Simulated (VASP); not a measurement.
OSZICAR of a VASP run on InN (zinc blende):

**OSZICAR**
```
       N       E                     dE             d eps       ncg     rms          rms(c)
DAV:   1     0.134115158223E+03    0.13412E+03   -0.94823E+03   754   0.186E+03
DAV:   2    -0.630468501111E+00   -0.13475E+03   -0.12840E+03   829   0.389E+02
DAV:   3    -0.126055462584E+02   -0.11975E+02   -0.11814E+02   924   0.114E+02
DAV:   4    -0.129476135310E+02   -0.34207E+00   -0.34121E+00   850   0.206E+01
DAV:   5    -0.129603653771E+02   -0.12752E-01   -0.12751E-01   999   0.384E+00    0.102E+01
DAV:   6    -0.106956690929E+02    0.22647E+01   -0.82088E+00  1141   0.518E+01    0.564E+00
DAV:   7    -0.106770677765E+02    0.18601E-01   -0.57646E-01   785   0.958E+00    0.220E+00
DAV:   8    -0.106637848773E+02    0.13283E-01   -0.84732E-02   914   0.306E+00    0.617E-01
DAV:   9    -0.106603475550E+02    0.34373E-02   -0.84511E-03  1171   0.184E+00    0.201E-01
DAV:  10    -0.106607727057E+02   -0.42515E-03   -0.14578E-03   789   0.362E-01    0.804E-02
DAV:  11    -0.106608099024E+02   -0.37197E-04   -0.56095E-05   944   0.844E-02    0.211E-02
DAV:  12    -0.106608092226E+02    0.67976E-06   -0.26265E-05   889   0.477E-02    0.111E-02
DAV:  13    -0.106608087605E+02    0.46211E-06   -0.28985E-06   832   0.343E-02
   1 F= -.10660809E+02 E0= -.10660733E+02  d E =-.106608E+02
       N       E                     dE             d eps       ncg     rms          rms(c)
DAV:   1    -0.116254546872E+02   -0.96465E+00   -0.26730E+01   914   0.142E+02    0.670E+00
DAV:   2    -0.108187869083E+02    0.80667E+00   -0.16923E+00   899   0.317E+01    0.233E+00
DAV:   3    -0.106749127870E+02    0.14387E+00   -0.36741E-01   969   0.208E+01    0.567E-01
DAV:   4    -0.106702399772E+02    0.46728E-02   -0.44556E-02  1141   0.317E+00    0.945E-01
DAV:   5    -0.106713053937E+02   -0.10654E-02   -0.11481E-03   854   0.402E-01    0.116E+00
DAV:   6    -0.106685821230E+02    0.27233E-02   -0.37357E-03   774   0.861E-01    0.899E-02
DAV:   7    -0.106686206711E+02   -0.38548E-04   -0.26215E-04   963   0.169E-01    0.962E-02
DAV:   8    -0.106686268958E+02   -0.62247E-05   -0.28347E-05   993   0.701E-02    0.231E-02
DAV:   9    -0.106686283731E+02   -0.14774E-05   -0.50911E-06   967   0.496E-02    0.113E-02
DAV:  10    -0.106686284594E+02   -0.86246E-07   -0.65328E-07   458   0.107E-02
   2 F= -.10668628E+02 E0= -.10668553E+02  d E =-.781970E-02
       N       E                     dE             d eps       ncg     rms          rms(c)
DAV:   1    -0.108941257291E+02   -0.22550E+00   -0.50935E+00   914   0.563E+01    0.352E+00
DAV:   2    -0.107109341782E+02    0.18319E+00   -0.39101E-01   909   0.171E+01    0.995E-01
DAV:   3    -0.106851843420E+02    0.25750E-01   -0.67041E-02   964   0.912E+00    0.444E-01
DAV:   4    -0.106842636829E+02    0.92066E-03   -0.75529E-03  1136   0.131E+00    0.488E-01
DAV:   5    -0.106840981347E+02    0.16555E-03   -0.78858E-04   887   0.310E-01    0.542E-02
DAV:   6    -0.106840900337E+02    0.81009E-05   -0.10261E-04  1047   0.313E-01    0.367E-02
DAV:   7    -0.106840995428E+02   -0.95090E-05   -0.22100E-05  1065   0.539E-02    0.112E-02
DAV:   8    -0.106840992782E+02    0.26452E-06   -0.89582E-07   502   0.127E-02
   3 F= -.10684099E+02 E0= -.10684024E+02  d E =-.232905E-01
```

Task: Which electronic solver shows in the log?

Result: It is blocked Davidson (ALGO = Normal, or the opening steps of other solvers). The INCAR had ALGO = Normal.

Task: Can the final energy be trusted as converged?

Result: Self-consistency was reached. It stopped with EDIFF = 1E-6, NELM = 100, NSW = 60 and EDIFFG = -0.01 after 3 ionic steps (PBE GGA, plane waves, VASP's PBE PAW potentials (set 64)). Energy and stress use the plane-wave basis of the starting cell.

The compound is InN in the zinc blende structure, a metastable form; wurtzite is the usual one. This run relaxes it. Symmetry was kept, so distortions that lower it aren't found.
